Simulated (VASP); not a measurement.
Level of theory: r2SCAN meta-GGA, VASP's PBE PAW potentials (set 64) (plane waves; VASP 6.6.1).

VASP ran on this input.

File POSCAR:
```
GaN(110) slab
1
    4.5056190940     0.0000000000     0.0000000000
    0.0000000000     3.1859541627     0.0000000000
    0.0000000000     0.0000000000    24.5101372458
Ga N
6 6
Direct
  0.9593923138   0.0000000000   0.6541151656
  0.5060244461   0.5000000000   0.5995931131
  0.0078852445   0.0000000000   0.5317019035
  0.5078852445   0.5000000000   0.4682980965
  0.0060244461   0.0000000000   0.4004068869
  0.4593923138   0.5000000000   0.3458848344
  0.2602839670   0.0000000000   0.5979626415
  0.7591334308   0.5000000000   0.6636327521
  0.2572805978   0.0000000000   0.4671674046
  0.7572805978   0.5000000000   0.5328325954
  0.2591334308   0.0000000000   0.3363672479
  0.7602839670   0.5000000000   0.4020373585
```

KPOINTS:
```
Automatic mesh
0
Gamma
5 6 1
0 0 0
```

### INCAR
```
# general
SYSTEM   =  GaN(110) slab
PREC     =  Normal
ENCUT    =  450
LREAL    =  .FALSE.
LASPH    =  .TRUE.

# electronic loop
EDIFF    =  1E-6
NELM     =  100
NELMIN   =  4
ALGO     =  Normal
LMAXMIX  =  4
LMIXTAU  =  .TRUE.

# smearing
ISMEAR   =  0
SIGMA    =  0.05

# functional
METAGGA  =  R2SCAN

# output
LWAVE    =  .FALSE.
LCHARG   =  .FALSE.
LORBIT   =  11
LVHAR    =  .TRUE.

# other
LDIPOL   =  .TRUE.
IDIPOL   =  3
DIPOL    =  0.5 0.5 0.5
```

POTCAR, in this order: Ga_d N (PBE.64 set). Program: vasp_std. Read from the step before: WAVECAR.

The run wrote:

OSZICAR:
```
       N       E                     dE             d eps       ncg     rms          rms(c)
DAV:   1    -0.127721930575E+03   -0.12772E+03   -0.51906E-06  1256   0.420E-02    0.105E-03
DAV:   2    -0.127721926128E+03    0.44462E-05   -0.12919E-06  1048   0.258E-02    0.371E-04
DAV:   3    -0.127721928743E+03   -0.26144E-05   -0.94681E-07   960   0.834E-03    0.334E-04
DAV:   4    -0.127721926469E+03    0.22741E-05   -0.35279E-07   960   0.759E-03    0.174E-04
DAV:   5    -0.127721931653E+03   -0.51845E-05   -0.33382E-07   960   0.554E-03    0.175E-04
DAV:   6    -0.127721932713E+03   -0.10600E-05   -0.23932E-07   960   0.505E-03    0.852E-05
DAV:   7    -0.127721929348E+03    0.33653E-05   -0.17970E-07   960   0.320E-03    0.447E-05
DAV:   8    -0.127721930296E+03   -0.94826E-06   -0.13452E-07   960   0.289E-03
   1 F= -.12772193E+03 E0= -.12772193E+03  d E =-.361585E-16
```

File OUTCAR:
```
------------------------ aborting loop because EDIFF is reached ----------------------------------------
  FORCE on cell =-STRESS in cart. coord.  units (eV):
  Direction    XX          YY          ZZ          XY          YZ          ZX
  --------------------------------------------------------------------------------------
  Total       -0.8238990      0.6530816     -0.9796500      0.0000000      0.0000000      0.0000000
  in kB       -3.7518442      2.9739819     -4.4610984      0.0000000      0.0000000      0.0000000
  external PRESSURE =      -1.7463202 kB  Pullay stress =       0.0000000 kB
  volume of cell :      351.84
      direct lattice vectors                 reciprocal lattice vectors
     4.505619094  0.000000000  0.000000000     0.221945082  0.000000000  0.000000000
     0.000000000  3.185954163  0.000000000     0.000000000  0.313877711  0.000000000
     0.000000000  0.000000000 24.510137246     0.000000000  0.000000000  0.040799445
 POSITION                                       TOTAL-FORCE (eV/Angst)
 -----------------------------------------------------------------------------------
      4.32266      0.00000     16.03245         0.012152      0.000000     -0.019882
      2.27995      1.59298     14.69611        -0.019720      0.000000      0.016842
      0.03553      0.00000     13.03209         0.006351      0.000000     -0.004610
      2.28834      1.59298     11.47805         0.006351      0.000000      0.004610
      0.02714      0.00000      9.81403        -0.019720      0.000000     -0.016842
      2.06985      1.59298      8.47768         0.012152      0.000000      0.019882
      1.17274      0.00000     14.65615         0.014934      0.000000     -0.008951
      3.42037      1.59298     16.26573         0.007119      0.000000     -0.010285
      1.15921      0.00000     11.45034        -0.020837      0.000000      0.013202
      3.41202      1.59298     13.05980        -0.020837      0.000000     -0.013202
      1.16756      0.00000      8.24441         0.007119      0.000000      0.010285
      3.42555      1.59298      9.85399         0.014934      0.000000      0.008951
 -----------------------------------------------------------------------------------
    total drift:                                0.254481      0.000000      0.000259
  FREE ENERGIE OF THE ION-ELECTRON SYSTEM (eV)
  ---------------------------------------------------
  free  energy   TOTEN  =      -127.7219302962 eV

  energy  without entropy=     -127.7219302962  energy(sigma->0) =     -127.72193030

 total charge

# of ion       s       p       d       tot
------------------------------------------
    1        0.829   0.853  10.169  11.851
    2        0.756   0.876  10.192  11.824
    3        0.757   0.873  10.184  11.814
    4        0.757   0.873  10.184  11.814
    5        0.756   0.876  10.192  11.824
    6        0.829   0.853  10.169  11.851
    7        1.244   2.510   0.000   3.753
    8        1.257   2.459   0.000   3.716
    9        1.240   2.509   0.000   3.749
   10        1.240   2.509   0.000   3.749
   11        1.257   2.459   0.000   3.716
   12        1.244   2.510   0.000   3.753
--------------------------------------------------
tot         12.165  20.161  61.089  93.416
```
(Selected blocks of OUTCAR.)

**OUTCAR**
```
 val. band max:       -1.6760401887   @ k =   0.2000   0.0000   0.0000

 cond. band min:       0.2564425266   @ k =   0.0000   0.0000   0.0000


 Fermi energy:        -1.3950487690

 k-point     1 :       0.0000    0.0000    0.0000
  band No.  band energies     occupation
      1     -18.3764      2.00000
      2     -18.0412      2.00000
      3     -17.6111      2.00000
      4     -17.3600      2.00000
      5     -17.3178      2.00000
      6     -17.3164      2.00000
      7     -15.7289      2.00000
      8     -15.7240      2.00000
      9     -15.7236      2.00000
     10     -15.7196      2.00000
     11     -15.6439      2.00000
     12     -15.6369      2.00000
     13     -15.6135      2.00000
     14     -15.5788      2.00000
     15     -15.5599      2.00000
     16     -15.5084      2.00000
     17     -15.5071      2.00000
     18     -15.4927      2.00000
     19     -15.4656      2.00000
     20     -15.4456      2.00000
     21     -15.3996      2.00000
     22     -15.3580      2.00000
     23     -15.3516      2.00000
     24     -15.3507      2.00000
     25     -15.3433      2.00000
     26     -15.3395      2.00000
     27     -15.3245      2.00000
     28     -15.3076      2.00000
     29     -15.2512      2.00000
     30     -15.1985      2.00000
     31     -15.1916      2.00000
     32     -15.1817      2.00000
     33     -14.6268      2.00000
     34     -13.8740      2.00000
     35     -13.6726      2.00000
     36     -13.5684      2.00000
     37      -7.8590      2.00000
     38      -7.4779      2.00000
     39      -6.9980      2.00000
     40      -6.2071      2.00000
     41      -5.3328      2.00000
     42      -5.3116      2.00000
     43      -4.7365      2.00000
     44      -4.4160      2.00000
     45      -4.1944      2.00000
     46      -3.9647      2.00000
     47      -3.2200      2.00000
     48      -3.2030      2.00000
     49      -3.0559      2.00000
     50      -2.4117      2.00000
     51      -2.0117      2.00000
...
```

At this cut-off the stress carries a Pulay error, which pulls relaxed volumes low.

The cell is a thin slab with vacuum, built from GaN (zinc blende, a metastable form; wurtzite is the usual one): (110) face.
